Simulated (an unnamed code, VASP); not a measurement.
# TaC (TaC strained to the junction's net): VASP beside the unnamed code

Aim: how closely do two programs agree when they are given the same cell, functional and k mesh? The cell is generated by rule, not measured, and may not be a known phase. The structure shown is the end of the unnamed-code relaxation below.

Calculated with the unnamed code; plane waves, with VASP 6.6.1 beside it; PBE.

**1. The starting structure**

Symmetry: I4/mmm, No. 139, tetragonal system. Conventional cell: a = 3.125 Å, b = 3.125 Å, c = 4.497 Å, α = 90.00°, β = 90.00°, γ = 90.00°. C has 6 Ta at 2.21 to 2.25 Å nearest. Nearest to Ta lie 6 C at 2.21 to 2.25 Å. Farther neighbours are not listed.

**2. The unnamed code: relaxation, PBE**

The unnamed code runs on its default PAW (the set named soft_2) files.

This run makes the geometry at which the two programs are then compared.

input.yaml

```yaml
crystal:
  lattice:
    - [3.125, 0.0, 0.0]
    - [0.0, 3.125, 0.0]
    - [0.0, 0.0, 4.5224078323]
  atoms:
    - { symbol: C, position: [0.0, 0.0, 0.0] }
    - { symbol: Ta, position: [0.5, 0.5, 0.0] }
    - { symbol: C, position: [0.5, 0.5, 0.5] }
    - { symbol: Ta, position: [0.0, 0.0, 0.5] }
kpoints:
  mp_grid: { grid: [12, 12, 7] }
scf:
  occupations: { method: fermi_dirac, width: 0.1 }
  max_iter: 150
hamiltonian:
  xc: pbe
relax:
  f_tol: 0.01
  max_steps: 40
  cell: { fix: [a, b, angles] }
```

Run with:

```sh
$ dft run input.yaml --threads 4 --pin off --max-ram 12288MiB --backend cpu --events-out ev --progress --plain --runs-dir out
```

Numbers of over 12 decimals in the logs are rounded to 6 here.

What it wrote:

```text
Engine: dft, aarch64-unknown-linux-gnu
Pseudopotentials: kind: paw
Pseudopotential: C, paw, valence charge 4, recommended cutoff 420 eV (normal), C.paw
Pseudopotential: Ta, paw, valence charge 13, recommended cutoff 420 eV (normal), Ta.paw
Functional definition: PBE
  parameter kappa = 0.804
  parameter beta = 0.066725
  exchange = pbe_x(kappa = kappa, mu = beta*pi^2/3)
  correlation = pbe_c(beta = beta)
Crystal: 4 atoms, lattice volume = 44.164 Å³
Basis set: ecut = 420 eV, 871 PW (Γ), exchange–correlation on 48×48×64 points (8 copies of the dense FFT grid, shifted against one another)
Bands: 21, of which v1, the nominal top of the filled ones, is band 17 counted from 1 (16 counted from 0)
Symmetry: 32 space group operations
Space group: I4/mmm (ITA 139), of the structure as read, at distance tolerance 3.5e-5 Å
k-points: 112 of 1008
Non-local potential: C, projectors of the file, l = 0: 2, l = 1: 2, l = 2: 1
Non-local potential: Ta, projectors of the file, l = 0: 3, l = 1: 2, l = 2: 2, l = 3: 1
PAW form: soft (Blöchl's): semilocal exchange-correlation on the pseudo side does not see the compensation charge
PAW one-centre angular grid: C, 110 points (default); XC on 64 Gauss nodes
PAW one-centre angular grid: Ta, 590 points (default); XC on 64 Gauss nodes
Initial density: superposition of atomic densities (neutral atoms: chi_scale 0, normalization atom), corrected by the library's trained network
Initial wavefunctions: pseudopotential atomic-orbital guess
Functional: x = pbe(κ = 0.804, μ = 0.219515), c = pbe(β = 0.066725)
SCF iter   1: F=—  HF=-20368.759127 eV  |F-HF|=—  |Δ(HF+E_count)|=         —  Δρ=1.80e-3  dr2=9.09e-4  ethr=1.77e-3  ⟨swp⟩=5.2  Hψ=22821  notcnv=0  defer=32
automatic band count: the SCF goes on with 25 bands, as 21 were too few: the levels above may hold too much charge
preconditioner: auto → Kerker (q_TF=auto, 2.612 Å⁻¹)  [metal: Δε(μ)=0.025 eV  Ē_g=9.897 eV  σ=0.100 eV  W_gap=0.06  n_scr=14 (ndim 8)  ℏωp=23.7 eV  f_vac=0.000  D(μ)=1.22/eV (n_scr^D=6)]
SCF iter   2: F=—  HF=-20368.758822 eV  |F-HF|=—  |Δ(HF+E_count)|=   3.05e-4  Δρ=1.01e-3  dr2=2.00e-4  ethr=2.67e-6  ⟨swp⟩=2.2  Hψ=5408  notcnv=0  defer=34
SCF iter   3: F=—  HF=-20368.758997 eV  |F-HF|=—  |Δ(HF+E_count)|=   1.75e-4  Δρ=2.51e-4  dr2=1.30e-5  ethr=5.89e-7  ⟨swp⟩=2.0  Hψ=3548  notcnv=0  defer=34
SCF iter   4: F=—  HF=-20368.759018 eV  |F-HF|=—  |Δ(HF+E_count)|=   2.09e-5  Δρ=6.02e-5  dr2=1.47e-6  ethr=3.81e-8  ⟨swp⟩=2.1  Hψ=3612  notcnv=0  defer=34
iter 5 did not close the SCF: its close was put off for the readings that it lacked (scf_convergence_deferred on its scf_iter line)
SCF iter   5: F=-20368.759018 eV  HF=-20368.759018 eV  |F-HF|=3.70e-9  |Δ(HF+E_count)|=   9.98e-8  Δρ=1.51e-5  dr2=5.23e-8  ethr=4.32e-9  ⟨swp⟩=2.0  Hψ=3684  notcnv=0  defer=34
SCF iter   6: F=-20368.759018 eV  HF=-20368.759018 eV  |F-HF|=5.09e-11  |Δ(HF+E_count)|=   1.30e-8  Δρ=2.06e-6  dr2=1.20e-9  ethr=1.54e-10  ⟨swp⟩=2.2  Hψ=8230  notcnv=0
SCF 1 converged in 6 iterations: F = -20368.759018 eV  dr2 = 1.20e-9
  greatest PAW one-centre occupation: 0.999 electrons in one spin orbital (limit 2), on the Ta atom at site 3 (counted from 0), in its partial waves of l = 0
relax step   1: F+E_penalty+E_count = -20368.75901806 eV  Δ(F+E_penalty+E_count) = +0.000e0 eV  max|allowed force component| = 4.117e-30 eV/Å  Δτ_max = 0.0000 Å  P = +5.382 GPa  Ω = 44.164 Å³  fix = [a, b, alpha, beta, gamma]  reactions: a +10.090, b +10.090 GPa  (6 SCF iters, dr2 threshold 1.00e-7 eV, accepted)
[...]
relax step   2: F+E_penalty+E_count = -20368.76237950 eV  Δ(F+E_penalty+E_count) = -3.361e-3 eV  max|allowed force component| = 5.571e-30 eV/Å  Δτ_max = 0.0000 Å  P = +7.769 GPa  Ω = 43.842 Å³  energy of the carried Pulay correction = +6.025e-4 eV  fix = [a, b, alpha, beta, gamma]  reactions: a +10.975, b +10.975 GPa  (5 SCF iters, dr2 threshold 4.00e-7 eV, accepted)
[...]
relax step   3: F+E_penalty+E_count = -20368.76256011 eV  Δ(F+E_penalty+E_count) = -1.806e-4 eV  max|allowed force component| = 1.874e-30 eV/Å  Δτ_max = 0.0000 Å  P = +7.153 GPa  Ω = 43.923 Å³  energy of the carried Pulay correction = +4.503e-4 eV  fix = [a, b, alpha, beta, gamma]  reactions: a +10.748, b +10.748 GPa  (4 SCF iters, dr2 threshold 4.00e-7 eV, accepted)
[...]
relax step   4: F+E_penalty+E_count = -20368.76213420 eV  Δ(F+E_penalty+E_count) = +4.259e-4 eV  max|allowed force component| = 3.673e-30 eV/Å  Δτ_max = 0.0000 Å  P = +7.140 GPa  Ω = 43.923 Å³  fix = [a, b, alpha, beta, gamma]  reactions: a +10.741, b +10.741 GPa  stress off target by 6.15e-2 GPa on what of the cell is left free  SCF on the basis re-selected at this cell (its energy is not comparable with the rows above)  (5 SCF iters)
[...]
relax step   5: F+E_penalty+E_count = -20368.76214165 eV  Δ(F+E_penalty+E_count) = -7.448e-6 eV  max|allowed force component| = 1.935e-30 eV/Å  Δτ_max = 0.0000 Å  P = +7.167 GPa  Ω = 43.920 Å³  energy of the carried Pulay correction = +6.756e-6 eV  fix = [a, b, alpha, beta, gamma]  reactions: a +10.752, b +10.752 GPa  (3 SCF iters, dr2 threshold 9.46e-9 eV, accepted)
[...]
relax step   6: F+E_penalty+E_count = -20368.76213020 eV  Δ(F+E_penalty+E_count) = +1.145e-5 eV  max|allowed force component| = 2.588e-30 eV/Å  Δτ_max = 0.0000 Å  P = +7.167 GPa  Ω = 43.920 Å³  fix = [a, b, alpha, beta, gamma]  reactions: a +10.751, b +10.751 GPa  stress off target by 9.00e-4 GPa on what of the cell is left free  SCF on the basis re-selected at this cell (its energy is not comparable with the rows above)  (4 SCF iters)
basis re-selected at this cell: Δ(F+E_penalty+E_count) = +1.145e-5 eV, ΔP = -0.000 GPa vs the last step (what re-selecting the basis moved, of the pressure what is left beyond the Pulay correction that the steps carried, after the strain that the cell walked since its last selection, with what the two solves' SCF thresholds leave and, on support functions, any second-order correction that the steps lacked; it is no m [...]
SCF converged after 4 iterations
Free energy (F): -20368.762130 eV
Harris-Foulkes:  -20368.762130 eV  (|F-HF|=0.00e0)
Internal energy: -20368.723027 eV  (E = F + TS)
E sigma→0 (E₀):  -20368.742579 eV
Entropy (-TS):   -0.039103 eV (-9.776 meV/atom)
Fermi energy:    20.158966 eV
--- Per-component energies (eV) ---
  E_band       = -123.685344
  E_kinetic    = 915.614909
  E_local      = -1097.376419  (includes V_loc(G=0)·N_el)
  E_nonlocal   = 82.297008
  E_hartree    = 374.136794
  E_xc         = -536.788724
  E_vxc        = -532.261282  (∫ρ·V_xc dr)
  E_paw        = -16992.090008  (= ΣΔE_a)
  E_vpaw       = -240.233462  (= ΣTr[D̂ρ^β])
  E_aug_tail   = 0.000316  (compensation charges beyond the density's cutoff)
  E_ewald      = -3114.516903
  E_smearing   = -0.039103  (= −TS)
  E_closure    = 0.000000  (closes the sum)
  Σ components = -20368.762130   (vs F -20368.762130, Δ=0.00e0)
--- Forces (eV/Å), atoms counted from 1 ---
  atom   1  C      0.00000000     0.00000000     0.00000000
  atom   2  Ta     0.00000000     0.00000000     0.00000000
  atom   3  C      0.00000000     0.00000000     0.00000000
  atom   4  Ta    -0.00000000    -0.00000000     0.00000000
  max |Σ_I F_I| component: 4.14e-30 eV/Å
--- Stress (GPa, compression-positive) ---
       10.751154       0.000000       0.000000
        0.000000      10.751154       0.000000
        0.000000       0.000000      -0.000900
  P = ⅓ Tr σ = 7.1671 GPa (71.671 kbar)
--- Relaxed structure (4 steps of the walk, 4 accepted, 2 SCFs on fresh bases) ---
  F+E_penalty+E_count = -20368.76213020 eV   max|allowed force component| = 2.588e-30 eV/Å   (the final SCF, on the basis selected at the relaxed cell)
  cell:  # Å, volume = 43.9196 Å³
    - [3.125, 0, 0.0]
    - [0, 3.125, 0.0]
    - [0.0, 0.0, 4.497370]
  atoms:
    - { symbol: C, position: [0, 0, 0.0] }
    - { symbol: Ta, position: [0.5, 0.5, 0.0] }
    - { symbol: C, position: [0.5, 0.5, 0.5] }
    - { symbol: Ta, position: [0, 0, 0.5] }
```

Run time: 8.5 s. Hardware: 4 threads of Arm Neoverse V1, shared host; peak memory 0.42 GiB.

**3. VASP: single point, PBE**

The same cell, functional, mesh and smearing now go to VASP, with its own data sets.

Lines of VASP's logs that name or quote its potential files are left out.

INCAR

```
SYSTEM = TaC
PREC = Accurate
ENCUT = 600
EDIFF = 1E-06
NELM = 120
ISMEAR = -1
SIGMA = 0.1
LREAL = .FALSE.
ALGO = Normal
GGA = PE
NBANDS = 21
LASPH = .TRUE.
LORBIT = 11
LWAVE = .FALSE.
LCHARG = .FALSE.
ISIF = 2
GGA_COMPAT = .FALSE.
```

POSCAR

```
TaC
1.0
    3.1250000000      0.0000000000      0.0000000000
    0.0000000000      3.1250000000      0.0000000000
    0.0000000000      0.0000000000      4.4973702272
C Ta
2 2
Direct
    0.0000000000      0.0000000000      0.0000000000
    0.5000000000      0.5000000000      0.5000000000
    0.5000000000      0.5000000000      0.0000000000
    0.0000000000      0.0000000000      0.5000000000
```

KPOINTS

```
Automatic mesh
0
Gamma
12 12 7
0 0 0
```

The projector-augmented-wave data sets are C and Ta_pv (PBE family, release 64).

Run with:

```sh
$ mpirun -np 1 vasp_std
```

What it wrote:

```text
[banner, memory and clock lines left out]
running    1 mpi-ranks, on    1 nodes
 distrk:  each k-point on    1 cores,    1 groups
 distr:  one band on    1 cores,    1 groups

 POSCAR found type information on POSCAR C Ta
 POSCAR found :  2 types and       4 ions
 LDA part: xc-table for (Slater+PW92), standard interpolation
 POSCAR, INCAR and KPOINTS ok, starting setup
 FFT: planning ... GRIDC
 FFT: planning ... GRID_SOFT
 FFT: planning ... GRID
 WAVECAR not read
 entering main loop
       N       E                     dE             d eps       ncg     rms          rms(c)
DAV:   1     0.243019623852E+03    0.24302E+03   -0.18282E+04  4704   0.167E+03
DAV:   2    -0.393707047410E+02   -0.28239E+03   -0.27268E+03  5422   0.432E+02
DAV:   3    -0.511609934185E+02   -0.11790E+02   -0.11524E+02  6021   0.764E+01
DAV:   4    -0.513486974960E+02   -0.18770E+00   -0.18665E+00  5847   0.934E+00
DAV:   5    -0.513517304713E+02   -0.30330E-02   -0.30308E-02  5932   0.995E-01    0.353E+01
DAV:   6    -0.445121993334E+02    0.68395E+01   -0.33709E+01  5387   0.335E+01    0.139E+01
DAV:   7    -0.444345552937E+02    0.77644E-01   -0.10114E+00  5641   0.638E+00    0.757E+00
DAV:   8    -0.443964749500E+02    0.38080E-01   -0.11140E-01  5216   0.229E+00    0.406E-01
DAV:   9    -0.443937757689E+02    0.26992E-02   -0.20201E-02  5764   0.698E-01    0.176E-01
DAV:  10    -0.443935827541E+02    0.19301E-03   -0.29911E-03  5741   0.424E-01    0.465E-02
DAV:  11    -0.443935306738E+02    0.52080E-04   -0.14247E-04  6032   0.918E-02    0.212E-02
DAV:  12    -0.443935228577E+02    0.78161E-05   -0.43230E-05  6084   0.449E-02    0.800E-03
DAV:  13    -0.443935221866E+02    0.67112E-06   -0.30503E-06  5380   0.122E-02
   1 F= -.44393522E+02 E0= -.44373988E+02  d E =-.390685E-01
```

Parts of OUTCAR (step 3):

```text
ion  position               nearest neighbor table
   1  0.000  0.000  0.000-   3 2.21   3 2.21   3 2.21   3 2.21   4 2.25   4 2.25
   2  0.500  0.500  0.500-   4 2.21   4 2.21   4 2.21   4 2.21   3 2.25   3 2.25
   3  0.500  0.500  0.000-   1 2.21   1 2.21   1 2.21   1 2.21   2 2.25   2 2.25   4 3.15   4 3.15
                             4 3.15   4 3.15   4 3.15   4 3.15   4 3.15   4 3.15
   4  0.000  0.000  0.500-   2 2.21   2 2.21   2 2.21   2 2.21   1 2.25   1 2.25   3 3.15   3 3.15
                             3 3.15   3 3.15   3 3.15   3 3.15   3 3.15   3 3.15

  LATTYP: Found a simple tetragonal cell.
 ALAT       =     3.1250000000
 C/A-ratio  =     1.4391584727

 Subroutine GETGRP returns: Found 16 space group operations
 (whereof 16 operations were pure point group operations)

The static configuration has the point symmetry D_4h.

 Found    112 irreducible k-points:

   k-points           NKPTS =    112   k-points in BZ     NKDIM =    112   number of bands    NBANDS=     21

   dimension x,y,z NGX =    28 NGY =   28 NGZ =   36
   dimension x,y,z NGXF=    56 NGYF=   56 NGZF=   72

   ENCUT  =  600.0 eV  44.10 Ry    6.64 a.u.   6.24  6.24  8.98*2*pi/ulx,y,z

   NELECT =      30.0000    total number of electrons

 k-points in reciprocal lattice and weights: Automatic mesh
   0.00000000  0.00000000  0.00000000       0.001
   0.08333333  0.00000000  0.00000000       0.004
   0.16666667  0.00000000  0.00000000       0.004
   0.25000000  0.00000000  0.00000000       0.004
   0.33333333  0.00000000  0.00000000       0.004
   0.41666667  0.00000000  0.00000000       0.004
   0.50000000  0.00000000  0.00000000       0.002
   0.08333333  0.08333333  0.00000000       0.004
   0.16666667  0.08333333  0.00000000       0.008
[...]
0.50000000  0.41666667  0.42857143       0.008
   0.50000000  0.50000000  0.42857143       0.002

 average (electrostatic) potential at core
       1 -46.6280       2 -46.6280       3 -35.1637       4 -35.1637

 E-fermi :   8.4556

 k-point     1 :       0.0000    0.0000    0.0000
  band No.  band energies     occupation
    ...
     14       7.1895      1.99999
     15       7.1895      1.99999
     16       7.9135      1.99120
     17       8.0117      1.97666
     18       8.0117      1.97666
     19       8.9910      0.00942
     20       9.2436      0.00076
     21      11.0956      0.00000

 k-point     2 :       0.0833    0.0000    0.0000
  band No.  band energies     occupation
    ...
     14       6.8027      2.00000
     15       6.9825      2.00000
     16       7.2657      1.99999
     17       7.9813      1.98272
     18       8.4422      1.06726
     19       9.5295      0.00004
     20      10.4756      0.00000
     21      11.7297      0.00000

 k-point     3 :       0.1667    0.0000    0.0000
  band No.  band energies     occupation
    ...
     13       5.7407      2.00000
     14       5.7477      2.00000
     15       7.1138      2.00000
     16       7.4917      1.99987
     17       8.4316      1.11973
     18       9.1356      0.00223
     19      10.3035      0.00000
     20      12.1780      0.00000
     21      12.3128      0.00000

  Total        3.1269223      3.1269223      0.1663308      0.0000000      0.0000000      0.0000000
  in kB      114.0693568    114.0693568      6.0677064      0.0000000      0.0000000      0.0000000
  external PRESSURE =      78.0688067 kB  Pullay stress =       0.0000000 kB

  energy-cutoff  :      600.00
  volume of cell :       43.92
      direct lattice vectors                 reciprocal lattice vectors
     3.125000000  0.000000000  0.000000000     0.320000000  0.000000000  0.000000000
     0.000000000  3.125000000  0.000000000     0.000000000  0.320000000  0.000000000
     0.000000000  0.000000000  4.497370227     0.000000000  0.000000000  0.222352163

 POSITION                                       TOTAL-FORCE (eV/Angst)
 -----------------------------------------------------------------------------------
      0.00000      0.00000      0.00000         0.000000      0.000000     -0.000000
      1.56250      1.56250      2.24869         0.000000      0.000000      0.000000
      1.56250      1.56250      0.00000        -0.000000     -0.000000     -0.000000
      0.00000      0.00000      2.24869         0.000000      0.000000     -0.000000
 -----------------------------------------------------------------------------------
    total drift:                                0.000000      0.000000     -0.000000

  FREE ENERGIE OF THE ION-ELECTRON SYSTEM (eV)
  ---------------------------------------------------
  free  energy   TOTEN  =       -44.3935221866 eV

  energy  without entropy=      -44.3544536747  energy(sigma->0) =      -44.37398793

 total charge
# of ion       s       p       d       tot
------------------------------------------
    1        0.865   1.592   0.000   2.457
    2        0.865   1.592   0.000   2.457
    3        0.304   6.278   2.398   8.980
    4        0.304   6.278   2.398   8.980
--------------------------------------------------
tot          2.338  15.739   4.796  22.873

[... 3 further parts left out ...]
```

The run ends at a pressure of 7.81 GPa.

**4. Side by side**

Known differences besides the potentials themselves: the data sets hold 34 valence electrons in the unnamed code (on its default PAW (the set named soft_2) files) and 30 in VASP; the cutoff is 420 eV in the unnamed code and 600 eV in VASP; the unnamed code's pressure holds a Pulay correction, VASP's none. Total energies have different zeros and are not compared.

The two programs side by side:

```csv
quantity,unnamed code,VASP,difference
pressure (GPa),7.17,7.81,-0.64
```

**5. What came out**

```json
{
  "difference in pressure (single point, PBE)": "-0.64 GPa"
}
```

In words: The difference in pressure is -0.64 GPa (single point, PBE), within the 1 GPa picked in this series as the mark of a large difference. The data sets hold unlike numbers of valence electrons (34 in the unnamed code and 30 in VASP), so part of the differences may come from the potentials. How closely two codes agree says nothing of how well the functional describes the real material.

[Lines on the potential files, build, host, timing and source positions are cut from VASP's logs without a mark.]

[Logs are printed without paths, hosts, clocks, repeated set-up lines and the standing remarks that a program may print on its own settings, such as how far it seeks lower states.]

[Hosts, paths, dates, database ids (printed as entryN), source tags and the programs' standing remarks are cut or masked in the printed files.]

[VASP runs that did not converge can be left out without a line of their own.]
